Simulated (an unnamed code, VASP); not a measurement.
# Two plane-wave programs on CdSiN2

The input INCAR:

```
SYSTEM = CdSiN2
PREC     = Accurate       ! precision mode
ENCUT    = 520            ! plane-wave cutoff, eV
EDIFF    = 1E-6           ! SCF threshold, eV
ISMEAR   = -1             ! smearing method
SIGMA    = 0.02           ! smearing width, eV
LREAL    = .FALSE.        ! projectors in reciprocal space
LASPH    = .TRUE.         ! aspherical terms in the spheres
NELM     = 100            ! most SCF steps
ALGO     = Fast           ! electronic algorithm
ISIF     = 2              ! what is computed and relaxed
LWAVE    = .FALSE.        ! write WAVECAR
LCHARG   = .FALSE.        ! write CHGCAR
GGA      = PE             ! functional
NBANDS   = 21             ! bands
```

File KPOINTS:

```
Automatic mesh
0
G
  10 10 10
  0 0 0
```

File POSCAR:

```
CdSiN2
1.0
    1.5639065629      0.9029218751      5.7250019138
   -1.5639065629      0.9029218751      5.7250019138
    0.0000000000     -1.8058437501      5.7250019138
Cd Si N
1 1 2
Direct
    0.9967035431     -0.0032964569     -0.0032964569
    0.4923137606      0.4923137606      0.4923137606
    0.3979882780      0.3979882780      0.3979882780
    0.8629944183      0.8629944183      0.8629944183
```

Input for the unnamed code:

```yaml
crystal:
  lattice:
    - [1.5639065629, 0.9029218751, 5.7250019138]
    - [-1.5639065629, 0.9029218751, 5.7250019138]
    - [0.0, -1.8058437501, 5.7250019138]
  atoms:
    - { symbol: Cd, position: [0.9967035431, -0.0032964569, -0.0032964569] }
    - { symbol: Si, position: [0.4923137606, 0.4923137606, 0.4923137606] }
    - { symbol: "N", position: [0.397988278, 0.397988278, 0.397988278] }
    - { symbol: "N", position: [0.8629944183, 0.8629944183, 0.8629944183] }
kpoints:
  mp_grid: { grid: [10, 10, 10] }
  band_path:
    path:
      - [0.0, 0.0, 0.0]
      - [-0.5, -0.5, -0.5]
      - [-0.5, -0.183249465, -0.816750535]
      - [-0.183249465, 0.183249465, -0.5]
      - [0.0, 0.0, -0.5]
      - [0.0, 0.3416247325, -0.3416247325]
      - [-0.3416247325, 0.0, -0.6583752675]
      - [-0.5, 0.0, -0.5]
      - [-0.137533, -0.137533, -0.137533]
    npoints: 1
hamiltonian:
  xc: pbe
scf:
  occupations: { method: fermi_dirac, width: 0.02 }
  n_extra_bands: 5
output:
  forces: true
  stress: true
  eigenvalues: true
  write_density: true
  write_potential: true
  elf: true
  volumetric_format: npy
```

The cell was built by a generator and needn't be a form met in nature.

Alike in both runs: task single point; functional PBE; k mesh 10 × 10 × 10; occupations fermi-dirac, width 0.02 eV; no spin polarisation.

```csv
,VASP,unnamed code
version,VASP 6.6.1,unnamed code
potentials or method,"VASP PAW PBE potentials, release 64 (Cd, Si, N)","plane waves, PAW"
plane-wave cutoff (eV),520,420
valence electrons in the cell,26,34
```

VASP gave:

* pressure (GPa): 5.7
* largest component of the traceless stress (GPa): 0.83
* rms of the force components (eV/Å): 0.135

Question: Estimate the unnamed code's values.

Answer: Pressure (GPa): 4.6; largest component of the traceless stress (GPa): 0.88; rms of the force components (eV/Å): 0.145.

Atom by atom the forces differ by 0.059 eV/Å (rms over components). The two sets of potentials don't hold the same shells in valence.

How long it took:

|  | unnamed code | VASP |
| --- | --- | --- |
| wall time | 7.9 s | not given |
| run on | 2 threads | 1 core |
| processor | Arm Neoverse V2 | Intel Xeon 6975P-C (Granite Rapids) |
| launch command | `dft run input.yaml --threads 2 --pin off --max-ram 2211MiB --backend cpu --events-out ev --progress --plain --runs-dir out` | `mpirun -np 1 vasp_std > vasp.out` |

Each time is that of a single run on a shared host, so it is rough. A run may also have computed things that aren't shown. The unnamed code was a development build. These times show the scale of the cost.
